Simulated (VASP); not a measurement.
These are PBE GGA with spin-orbit coupling, VASP's PBE PAW potentials (set 64) (plane waves; VASP) values and carry that method's errors.

VASP ran on this input.

**POSCAR**
```
KTaO3
1.0
  4.0278943105   0.0000000000   0.0000000000
  0.0000000000   4.0278943105   0.0000000000
  0.0000000000   0.0000000000   4.0278943105
K Ta O
1 1 3
Cartesian
  2.0139471552   2.0139471552   2.0139471552
  0.0000000000   0.0000000000   0.0000000000
  0.0000000000   2.0139471552   0.0000000000
  2.0139471552   0.0000000000   0.0000000000
  0.0000000000   0.0000000000   2.0139471552
```

KPOINTS:
```
Automatic mesh
0
Gamma
4 4 4
0 0 0
```

### INCAR
```
ALGO=Normal
EDIFF=1E-6
ENCUT=500
GGA=PE
GGA_COMPAT=.FALSE.
ISMEAR=0
LASPH=.TRUE.
LCHARG=.FALSE.
LMAXMIX=6
LREAL=.FALSE.
LSORBIT=.TRUE.
LWAVE=.TRUE.
MAGMOM=0 0 0 0 0 0 0 0 0 0 0 0 0 0 0
NELM=100
PREC=Accurate
SIGMA=0.05
SYSTEM=KTaO3
```

POTCAR, in this order: K_sv Ta_pv O (PBE.64 set). Program: vasp_ncl.

**Question.** Estimate the energy per atom (σ→0), band gap (on the k-mesh).

**Answer.** 
energy per atom (σ→0): -8.330 eV/atom
band gap (on the k-mesh): 1.92 eV

File OSZICAR:
```
...
DAV:   8    -0.416585593000E+02    0.52809E-01   -0.42114E-01  1134   0.565E+00    0.151E+00
DAV:   9    -0.416515323820E+02    0.70269E-02   -0.35296E-02  1168   0.136E+00    0.344E-01
DAV:  10    -0.416505930549E+02    0.93933E-03   -0.36127E-03  1204   0.425E-01    0.197E-01
DAV:  11    -0.416506600455E+02   -0.66991E-04   -0.21910E-03  1090   0.364E-01    0.349E-02
DAV:  12    -0.416506868454E+02   -0.26800E-04   -0.19796E-04  1182   0.110E-01    0.261E-02
DAV:  13    -0.416507023501E+02   -0.15505E-04   -0.23176E-05  1220   0.375E-02    0.547E-03
DAV:  14    -0.416507027917E+02   -0.44157E-06   -0.89744E-07   774   0.685E-03
   1 F= -.41650703E+02 E0= -.41650703E+02  d E =-.118357E-11  mag=    -0.0000    -0.0000    -0.0000
```

The structure comes from a computed database's KTaO3 entry (Pm-3m); how it stands against other phases isn't given here. It was relaxed first.
